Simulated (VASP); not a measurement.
These are PBE GGA, VASP's PBE PAW potentials (set 64) (plane waves; VASP) values and carry that method's errors.

The input files of a VASP run:

### KPOINTS
```
Automatic
0
G
  11 11 6
```

### INCAR
```
! general
SYSTEM   = TiS2
PREC     = Accurate
ENCUT    = 300
LREAL    = F
LASPH    = T

! electronic loop
EDIFF    = 1E-8
NELM     = 100
ALGO     = Normal
LMAXMIX  = 4

! smearing
ISMEAR   = -1
SIGMA    = 0.1

! functional
GGA      = PE

! ions
IBRION   = 8
NSW      = 1
ISIF     = 2

! output
LWAVE    = F
LCHARG   = F

! other
LEPSILON = F
```

File POSCAR:
```
TiS2
3.3397540
  0.5000000000  -0.8660254618   0.0000000000
  0.5000000000   0.8660254618   0.0000000000
  0.0000000000   0.0000000000   1.6715542522
Ti S
1 2
Direct
  0.0000000000   0.0000000000   0.0000000000
  0.3333330000   0.6666670000   0.2500000000
  0.6666670000   0.3333330000   0.7500000000
```

POTCAR, in this order: Ti_sv S (PBE.64 set). Program: vasp_std.

The resulting files:

File OUTCAR:
```


   1 f  =   11.748597 THz    73.818614 2PiTHz  391.891024 cm-1    48.588273 meV

   2 f  =   10.486179 THz    65.886603 2PiTHz  349.781266 cm-1    43.367330 meV

   3 f  =    7.766433 THz    48.797938 2PiTHz  259.060323 cm-1    32.119372 meV

   4 f  =    7.766433 THz    48.797935 2PiTHz  259.060306 cm-1    32.119370 meV

   5 f  =    6.337443 THz    39.819328 2PiTHz  211.394338 cm-1    26.209546 meV

   6 f  =    6.337442 THz    39.819325 2PiTHz  211.394324 cm-1    26.209544 meV

   7 f/i=    0.001711 THz     0.010747 2PiTHz    0.057056 cm-1     0.007074 meV

   8 f/i=    0.001711 THz     0.010747 2PiTHz    0.057056 cm-1     0.007074 meV

   9 f/i=    0.001832 THz     0.011508 2PiTHz    0.061093 cm-1     0.007575 meV

 ELASTIC MODULI CONTR FROM IONIC RELAXATION (kBar)
 Direction    XX          YY          ZZ          XY          YZ          ZX
 --------------------------------------------------------------------------------
 XX        -536.3767   -334.9608   -722.5354      0.0000   -297.0927      0.0000
 YY        -334.9608   -536.3768   -722.5355      0.0000    297.0927      0.0000
 ZZ        -722.5354   -722.5355  -1198.2898      0.0000     -0.0000      0.0000
 XY           0.0000      0.0000      0.0000   -100.7080     -0.0000   -263.4746
 YZ        -297.0927    297.0927     -0.0000     -0.0000   -876.4357     -0.0000
 ZX           0.0000      0.0000      0.0000   -263.4746     -0.0000   -689.3085
 --------------------------------------------------------------------------------
```
(Selected blocks of OUTCAR.)

**OUTCAR**
```
 val. band max:        6.0952748655   @ k =   0.0000   0.0000   0.5000

 cond. band min:       6.1304571128   @ k =  -0.0000   0.4545   0.3333


 Fermi energy:         6.1067497118

 k-point     1 :       0.0000    0.0000    0.0000
  band No.  band energies     occupation
      1     -51.3044      2.00000
      2     -27.5843      2.00000
      3     -27.5238      2.00000
      4     -27.5238      2.00000
      5      -7.9556      2.00000
      6      -6.0839      2.00000
      7       0.4530      2.00000
      8       3.2134      2.00000
      9       3.2134      2.00000
     10       6.1488      0.79298
     11       6.2917      0.27190
     12       6.2917      0.27188
     13       6.6713      0.00705
     14       6.6713      0.00704
     15       7.0996      0.00010
     16       9.8576      0.00000

 k-point     2 :       0.0909    0.0000    0.0000
  band No.  band energies     occupation
      1     -51.3031      2.00000
      2     -27.5813      2.00000
      3     -27.5372      2.00000
      4     -27.5266      2.00000
      5      -7.8489      2.00000
      6      -6.0628      2.00000
      7       0.5820      2.00000
      8       3.0154      2.00000
      9       3.2526      2.00000
     10       5.4215      1.99789
     11       5.7775      1.92837
     12       6.1497      0.78838
     13       6.8394      0.00132
     14       7.1464      0.00006
     15       7.3125      0.00001
     16       9.6360      0.00000

 k-point     3 :       0.1818   -0.0000    0.0000
  band No.  band energies     occupation
      1     -51.2995      2.00000
      2     -27.5750      2.00000
      3     -27.5718      2.00000
      4     -27.5348      2.00000
      5      -7.5445      2.00000
      6      -6.0073      2.00000
      7       0.9529      2.00000
      8       2.5930      2.00000
      9       3.3446      2.00000
     10       4.0813      2.00000
     11       5.1954      1.99978
     12       5.8526      1.85404
     13       6.7332      0.00380
...
```

At this cut-off the stress carries a Pulay error, which pulls relaxed volumes low.

The structure is a typed TiS2 crystal. The cell was not relaxed at this level. The run is one of a series of settings (EDIFF = 1E-8, IBRION = 8, LEPSILON = .FALSE., NSW = 1 against the base run), some of them coarse on purpose.
